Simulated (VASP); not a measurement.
# Si (Fd-3m) in VASP: a series of runs, part 2 of 2

VASP 6.6.1.

## Step 3: Single point, HSE06

This run uses another cell than the first one, of 20.05 Å³/atom.

The input, POSCAR:

```
Si
1.0
    0.0000000000      2.7167104168      2.7167104168
    2.7167104168      0.0000000000      2.7167104168
    2.7167104168      2.7167104168      0.0000000000
Si
2
Direct
    0.5000000000      0.5000000000      0.5000000000
    0.7500000000      0.7500000000      0.7500000000
```

The input, INCAR.step1:

```
PREC     = Accurate       # precision mode
ENCUT    = 520            # plane-wave cutoff, eV
EDIFF    = 1E-5           # SCF threshold, eV
ISMEAR   = -1             # smearing method
SIGMA    = 0.02           # smearing width, eV
LREAL    = False          # projectors in reciprocal space
LASPH    = True           # aspherical terms in the spheres
NELM     = 100            # most SCF steps
ALGO     = Normal         # electronic algorithm
ISIF     = 2              # what is computed and relaxed
LWAVE    = True           # write WAVECAR
LCHARG   = False          # write CHGCAR
NBANDS   = 11             # bands
GGA      = PE             # functional
LUSENCCL = False
```

The input, INCAR.step2:

```
PREC     = Accurate       # precision mode
ENCUT    = 520            # plane-wave cutoff, eV
EDIFF    = 1E-6           # SCF threshold, eV
ISMEAR   = -1             # smearing method
SIGMA    = 0.02           # smearing width, eV
LREAL    = False          # projectors in reciprocal space
LASPH    = True           # aspherical terms in the spheres
NELM     = 100            # most SCF steps
ALGO     = Normal         # electronic algorithm
ISIF     = 2              # what is computed and relaxed
LWAVE    = False          # write WAVECAR
LCHARG   = False          # write CHGCAR
GGA      = PE             # functional
LHFCALC  = True           # exact exchange
HFSCREEN = 0.2079         # screening, 1/A
PRECFOCK = Normal       
NBANDS   = 11             # bands
ISTART   = 1            
LUSENCCL = False
```

The input, KPOINTS:

```
Automatic mesh
0
Gamma
  6 6 6
```

Potentials or basis: VASP PAW PBE potentials, release 64 (Si).

The run is started by

```bash
$ cat potpaw_PBE.64/Si/POTCAR > POTCAR
$ cp INCAR.step1 INCAR
$ mpirun -np 1 vasp_std > vasp.out
$ cp INCAR.step2 INCAR
$ mpirun -np 1 vasp_std > vasp.out
```

OUTCAR:

```text
PREC = Accurate
   ENCUT = 520
   EDIFF = 1E-6
   ISMEAR = -1
   LREAL = False
   LASPH = True
   NELM = 100
   ISIF = 2
   GGA = PE
   LHFCALC = True
   HFSCREEN = 0.2079
   PRECFOCK = Normal
   ISTART = 1

 ion  position               nearest neighbor table
   1  0.500  0.500  0.500-   2 2.35   2 2.35   2 2.35   2 2.35
   2  0.750  0.750  0.750-   1 2.35   1 2.35   1 2.35   1 2.35

  LATTYP: Found a face centered cubic cell.
 ALAT       =     5.4334208336

  Lattice vectors:

 A1 = (   0.0000000000,   2.7167104168,   2.7167104168)
 A2 = (   2.7167104168,   0.0000000000,   2.7167104168)
 A3 = (   2.7167104168,   2.7167104168,   0.0000000000)

Analysis of symmetry for initial positions (statically):
=====================================================================
 Subroutine PRICEL returns:
 Original cell was already a primitive cell.

 Routine SETGRP: Setting up the symmetry group for a
 face centered cubic supercell.

 Subroutine GETGRP returns: Found 48 space group operations
[... 171 lines left out ...]
 Fermi energy:         5.8579297504

 k-point     1 :       0.0000    0.0000    0.0000
  band No.  band energies     occupation
      1      -7.8162      2.00000
      2       5.4600      2.00000
      3       5.4600      2.00000
      4       5.4600      2.00000
      5       8.7857      0.00000
      6       8.7857      0.00000
      7       8.7857      0.00000
      8       9.7665      0.00000
      9      14.2446      0.00000
     10      14.2446      0.00000
     11      14.2514      0.00000
[... 197 lines left out ...]
 k-point    16 :      -0.3333    0.5000    0.1667
  band No.  band energies     occupation
      1      -3.0673      2.00000
      2      -3.0673      2.00000
      3       1.5005      2.00000
      4       1.5005      2.00000
      5       8.9209      0.00000
      6       8.9209      0.00000
      7      13.2731      0.00000
      8      13.2731      0.00000
      9      17.3471      0.00000
     10      17.3471      0.00000
     11      19.7738      0.00000

------------------------ aborting loop because EDIFF is reached ----------------------------------------

  FORCE on cell =-STRESS in cart. coord.  units (eV):
  Direction    XX          YY          ZZ          XY          YZ          ZX
  --------------------------------------------------------------------------------------
  -------------------------------------------------------------------------------------
  Total        0.0144061      0.0144061      0.0144061     -0.0000000      0.0000000      0.0000000
  in kB        0.5755692      0.5755692      0.5755692     -0.0000000      0.0000000      0.0000000
  external PRESSURE =       0.5755692 kB  Pullay stress =       0.0000000 kB

 VOLUME and BASIS-vectors are now :
 -----------------------------------------------------------------------------
  energy-cutoff  :      520.00
  volume of cell :       40.10
      direct lattice vectors                 reciprocal lattice vectors
     0.000000000  2.716710417  2.716710417    -0.184046116  0.184046116  0.184046116
     2.716710417  0.000000000  2.716710417     0.184046116 -0.184046116  0.184046116
     2.716710417  2.716710417  0.000000000     0.184046116  0.184046116 -0.184046116

 POSITION                                       TOTAL-FORCE (eV/Angst)
 -----------------------------------------------------------------------------------
      2.71671      2.71671      2.71671         0.000000      0.000000      0.000000
      4.07507      4.07507      4.07507        -0.000000     -0.000000     -0.000000
 -----------------------------------------------------------------------------------
    total drift:                               -0.000000     -0.000000     -0.000000

  FREE ENERGIE OF THE ION-ELECTRON SYSTEM (eV)
  ---------------------------------------------------
  free  energy   TOTEN  =       -12.5330000745 eV

  energy  without entropy=      -12.5330000745  energy(sigma->0) =      -12.53300007
```

OUTCAR.step1:

```text
PREC = Accurate
   ENCUT = 520
   EDIFF = 1E-5
   ISMEAR = -1
   LREAL = False
[... 437 lines left out ...]
      2.71671      2.71671      2.71671        -0.000000     -0.000000     -0.000000
      4.07507      4.07507      4.07507         0.000000      0.000000      0.000000
 -----------------------------------------------------------------------------------
    total drift:                                0.000000     -0.000000     -0.000000

  FREE ENERGIE OF THE ION-ELECTRON SYSTEM (eV)
  ---------------------------------------------------
  free  energy   TOTEN  =       -10.8216509885 eV

  energy  without entropy=      -10.8216509878  energy(sigma->0) =      -10.82165099
```

OSZICAR.step1:

```text
N       E                     dE             d eps       ncg     rms          rms(c)
DAV:   1     0.684244975454E+01    0.68424E+01   -0.33445E+03   360   0.594E+02
DAV:   2    -0.105023662514E+02   -0.17345E+02   -0.16532E+02   481   0.828E+01
DAV:   3    -0.110008129719E+02   -0.49845E+00   -0.49568E+00   443   0.122E+01
DAV:   4    -0.110048733770E+02   -0.40604E-02   -0.40600E-02   402   0.139E+00
DAV:   5    -0.110049138964E+02   -0.40519E-04   -0.40519E-04   467   0.131E-01    0.489E+00
DAV:   6    -0.108780535244E+02    0.12686E+00   -0.71806E-02   385   0.110E+00    0.298E+00
DAV:   7    -0.108200679277E+02    0.57986E-01   -0.13871E-01   406   0.165E+00    0.185E-01
DAV:   8    -0.108214077267E+02   -0.13398E-02   -0.60942E-03   403   0.422E-01    0.816E-02
DAV:   9    -0.108216241564E+02   -0.21643E-03   -0.20551E-04   436   0.877E-02    0.595E-02
DAV:  10    -0.108216503034E+02   -0.26147E-04   -0.22454E-05   408   0.274E-02    0.550E-03
DAV:  11    -0.108216509885E+02   -0.68511E-06   -0.20832E-06   282   0.767E-03
   1 F= -.10821651E+02 E0= -.10821651E+02  d E =-.684151E-09
```

It took 22 min on 1 × NVIDIA H100 80GB with 1 thread of AMD EPYC 7R13 (Zen 3), shared host; peak memory 1.2 GiB.

What came out:

```yaml
Free_energy: -12.5330 eV
Pressure: 0.1 GPa
Band_gap_on_the_k_mesh: 1.30 eV (least direct gap 3.33 eV)
```

Caveat: the PAW data sets were made with another functional, which shifts forces and pressure a little. A k mesh can miss the band edges.

## Step 4: Single point, HSE06

This run uses another cell than the first one, of 21.25 Å³/atom.

The input, POSCAR:

```
Si
1.0
    0.0000000000      2.7699927757      2.7699927757
    2.7699927757      0.0000000000      2.7699927757
    2.7699927757      2.7699927757      0.0000000000
Si
2
Direct
    0.5000000000      0.5000000000      0.5000000000
    0.7500000000      0.7500000000      0.7500000000
```

The input, INCAR.step1:

```
ALGO = Normal
EDIFF = 1E-5
ENCUT = 520
GGA = PE
ISIF = 2
ISMEAR = -1
LASPH = True
LCHARG = False
LREAL = False
LUSENCCL = False
LWAVE = True
NBANDS = 11
NELM = 60
PREC = Accurate
SIGMA = 0.02
```

The input, INCAR.step2:

```
ALGO = Normal
EDIFF = 1E-6
ENCUT = 520
GGA = PE
HFSCREEN = 0.2079
ISIF = 2
ISMEAR = -1
ISTART = 1
LASPH = True
LCHARG = False
LHFCALC = True
LREAL = False
LUSENCCL = False
LWAVE = False
NBANDS = 11
NELM = 60
PREC = Accurate
PRECFOCK = Normal
SIGMA = 0.02
```

The input, KPOINTS:

```
k-points
0
Gamma
  6 6 6
```

The run is started by

```bash
$ cat potpaw_PBE.64/Si/POTCAR > POTCAR
$ cp INCAR.step1 INCAR
$ mpirun -np 1 vasp_std > vasp.out
$ cp INCAR.step2 INCAR
$ mpirun -np 1 vasp_std > vasp.out
```

Run time: 23 min. Hardware: 1 × NVIDIA H100 80GB with 1 thread of AMD EPYC 7R13 (Zen 3), shared host; peak memory 1.2 GiB.

It converged, with:

* Free energy: -12.4936 eV
* Pressure: -5.1 GPa
* Band gap on the k mesh: 1.39 eV (least direct gap 3.26 eV)

Levels at points of the mesh, in eV from the valence-band top:
```tsv
k point	band 2	band 3	band 4	band 5	band 6	band 7
(0.00, 0.00, 0.00)	0.00	0.00	0.00	3.29	3.29	3.29
(0.50, 0.00, 0.00)	-7.42	-1.25	-1.25	2.01	4.15	4.15
(0.50, 0.50, 0.00)	-8.46	-2.96	-2.96	1.40	1.40	10.95
```

Caveat: the cell stands under tension; the PAW data sets were made with another functional, which shifts forces and pressure a little.

## Step 5: The runs side by side

| cell | gap on the mesh (eV) | pressure (GPa) |
| --- | --- | --- |
| a = 3.816 Å, angles 60.0°, 2 atoms | 1.25 | 2.2 |
| a = 3.842 Å, angles 60.0°, 2 atoms | 1.30 | 0.1 |
| a = 3.917 Å, angles 60.0°, 2 atoms | 1.39 | -5.1 |

Alike in all rows: task single point; level HSE06; potentials or basis VASP PAW PBE potentials, release 64 (Si); no spin polarisation; k mesh 6 × 6 × 6; cutoff (eV) 520; smearing fermi-dirac 0.02 eV.

Caveats: the PAW data sets were made with another functional, which shifts forces and pressure a little; the cell stands under tension (at least some runs).

Absolute energies hang on the potentials; compare differences alone.
